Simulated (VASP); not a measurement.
VASP runs on Nb3Sn (a trial cell in the D03 structure, space group Fm-3m) share one base input (PBE GGA, plane waves, VASP's PBE PAW potentials (set 64)) and change the settings named in each case.

**INCAR**
```
LREAL=.FALSE.   # projection in real space or not
PREC=Accurate
SIGMA=0.1   # width (eV)
SYSTEM=Nb3Sn
LMAXMIX=4   # l cut-off of mixed one-centre charges
LWAVE=.FALSE.
NELM=100   # most electronic steps
ISIF=2   # forces and stress, cell fixed
ENCUT=400   # plane-wave cut-off (eV)
ALGO=Normal   # blocked Davidson
LCHARG=.FALSE.
LASPH=.TRUE.
GGA=PE   # PBE
ISMEAR=1   # Methfessel-Paxton
EDIFF=1E-6   # SCF stop (eV)
```

KPOINTS:
```
kpoints
0
G
  7 7 7
0 0 0
```

File POSCAR:
```
Nb3Sn
1
    0.0000000000     3.5491460000     3.5491460000
    3.5491460000     0.0000000000     3.5491460000
    3.5491460000     3.5491460000     0.0000000000
Sn Nb
1 3
Direct
  0.0000000000   0.0000000000   0.0000000000
  0.5000000000   0.5000000000   0.5000000000
  0.2500000000   0.2500000000   0.2500000000
  0.7500000000   0.7500000000   0.7500000000
```

POTCAR, in this order: Sn_d Nb_sv (PBE.64 set). Program: vasp_std.

| change | E(σ→0) (eV/atom) | −TS (eV) |
|---|---|---|
| base run | -8.3689 | -0.0038 |
| ISMEAR = 0, NELECT = 52.5, SIGMA = 0.05 | -9.5197 | -0.0045 |
| ISMEAR = 0, NELECT = 52.9, SIGMA = 0.05 | -8.6002 | -0.0091 |
| ISMEAR = 0, NELECT = 52.98, SIGMA = 0.05 | -8.4152 | -0.0104 |
| ISMEAR = 0, NELECT = 53.02, SIGMA = 0.05 | -8.3226 | -0.0111 |
| ISMEAR = 0, NELECT = 53.1, SIGMA = 0.05 | -8.1372 | -0.0122 |
| ISMEAR = 0, NELECT = 53.5, SIGMA = 0.05 | -7.2075 | -0.0139 |
 Charged cells carry a uniform compensating background. Their total energies depend on the arbitrary zero of the average potential, so the fall in energy as electrons are removed does not mean that the crystal becomes more stable. Unless said otherwise, spin-orbit coupling is left out, though it shifts the bands of the heavy elements here.

Left out are runs that ran out of time, are held back, or changed the cell or the kind of run, fixed moments of cells without a moment, rows past the twelfth, gaps on odd meshes, pressures of charged cells and columns that move by less than the noise.

The structure was generated: Nb3Sn was put into the D03 type (Fm-3m), which need not be its known phase. The cell was not relaxed at this level. The neutral cell's electron count is odd and the run is not spin-polarised, which forces a metal.
